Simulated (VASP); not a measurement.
Computed with LDA (Ceperley-Alder, Perdew-Zunger), VASP's LDA PAW potentials (set 64) (plane waves; VASP 6.6.1).

Input for VASP

File KPOINTS:
```
Automatic mesh
0
G
 8 8 8
0 0 0
```

File POSCAR:
```
KI
1
    0.0000000000     2.7713447528     2.7713447528
    2.7713447528    -0.0000000000     2.7713447528
    2.7713447528     2.7713447528    -0.0000000000
K I
1 1
Direct
  0.0000000000   0.0000000000   0.0000000000
  0.5000000000   0.5000000000   0.5000000000
```

INCAR:
```
# general
SYSTEM   =  KI
PREC     =  Accurate
ENCUT    =  500
LREAL    =  .FALSE.
LASPH    =  .TRUE.   # aspherical one-centre terms

# electronic loop
EDIFF    =  1E-6
NELM     =  100   # most electronic steps
ALGO     =  Normal   # blocked Davidson
LMAXMIX  =  4

# smearing
ISMEAR   =  0
SIGMA    =  0.05   # width (eV)

# ions
IBRION   =  2
NSW      =  40   # most ionic steps
ISIF     =  3
EDIFFG   =  -0.02   # ionic stop
PSTRESS  =  450

# output
LWAVE    =  .FALSE.
LCHARG   =  .FALSE.
```

POTCAR, in this order: K_sv I (LDA.64 set). Program: vasp_std.

Unless said otherwise, spin-orbit coupling is left out, though it shifts the bands of the heavy elements here.

Estimate the energy per atom (σ→0, without the pressure-volume term) and the band gap (on the k-mesh).

The energy per atom (σ→0) comes out as -1.637 eV/atom and the band gap (on the k-mesh) is 1.88 eV. The pressure is 45.12 GPa, close to the 45 GPa set by PSTRESS.

OSZICAR:
```
...
DAV:   6    -0.329248036155E+01    0.83126E-01   -0.92497E-02   832   0.207E+00    0.113E+01
DAV:   7    -0.327839110943E+01    0.14089E-01   -0.12421E-01   880   0.224E+00    0.567E-01
DAV:   8    -0.327468813308E+01    0.37030E-02   -0.20797E-02   828   0.129E+00    0.109E-01
DAV:   9    -0.327474387830E+01   -0.55745E-04   -0.94681E-04   920   0.259E-01    0.625E-02
DAV:  10    -0.327474193471E+01    0.19436E-05   -0.60879E-05  1040   0.843E-02    0.408E-02
DAV:  11    -0.327474071694E+01    0.12178E-05   -0.61419E-06   888   0.257E-02    0.710E-03
DAV:  12    -0.327474087086E+01   -0.15392E-06   -0.18726E-06   792   0.131E-02
   1 F= 0.86817460E+01 E0= 0.86817460E+01  d E =0.868175E+01
```

With PSTRESS set, F and E0 in the last line are enthalpies: they include the pressure-volume term.

The compound is KI in the rock salt structure. It was relaxed first under an external pressure of 45 GPa. Real KI takes the CsCl structure at such pressures, so this compressed rock salt cell is hypothetical.
